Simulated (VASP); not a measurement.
Method: PBE GGA, VASP's PBE PAW potentials (set 64) (plane waves; VASP 6.6.1).

VASP input:

File KPOINTS:
```
Regular mesh
0
G
4 6 1
0 0 0
```

INCAR:
```
SYSTEM=InN(110) slab
PREC=Normal; ENCUT=450; LREAL=.FALSE.
LASPH=.TRUE.
EDIFF=1E-6; NELM=100; NELMIN=4
ALGO=Normal; LMAXMIX=4
ISMEAR=0; SIGMA=0.05
GGA=PE
LWAVE=.FALSE.; LCHARG=.FALSE.; LORBIT=11
LVHAR=.TRUE.
DIPOL=0.5 0.5 0.5
LDIPOL=.TRUE.; IDIPOL=3
```

**POSCAR**
```
InN(110) slab
1
    5.0522584228     0.0000000000     0.0000000000
    0.0000000000     3.5724864241     0.0000000000
    0.0000000000     0.0000000000    25.9351041096
In N
6 6
Direct
  0.9626945764   0.0000000000   0.6646674619
  0.5057165835   0.5000000000   0.6054872172
  0.0080763247   0.0000000000   0.5335777676
  0.5080763247   0.5000000000   0.4664222324
  0.0057165835   0.0000000000   0.3945127828
  0.4626945764   0.5000000000   0.3353325381
  0.2602130253   0.0000000000   0.6038653300
  0.7559322236   0.5000000000   0.6747240018
  0.2573672665   0.0000000000   0.4649947872
  0.7573672665   0.5000000000   0.5350052128
  0.2559322236   0.0000000000   0.3252759982
  0.7602130253   0.5000000000   0.3961346700
```

POTCAR, in this order: In_d N (PBE.64 set). Program: vasp_std. Read from the step before: WAVECAR.

**Question.** What will the output report for the number of irreducible k-points (NKPTS), largest plane-wave count, number of space-group operations, FFT grid (NGX, NGY, NGZ)?

**Answer.** 
```yaml
number of irreducible k-points (NKPTS): 12
largest_plane_wave_count: 10194
number_of_space_group_operations: 4
FFT grid (NGX, NGY, NGZ): 28 × 20 × 140
```

The cell is a thin slab with vacuum, built from InN (zinc blende, a metastable form; wurtzite is the usual one): (110) face.
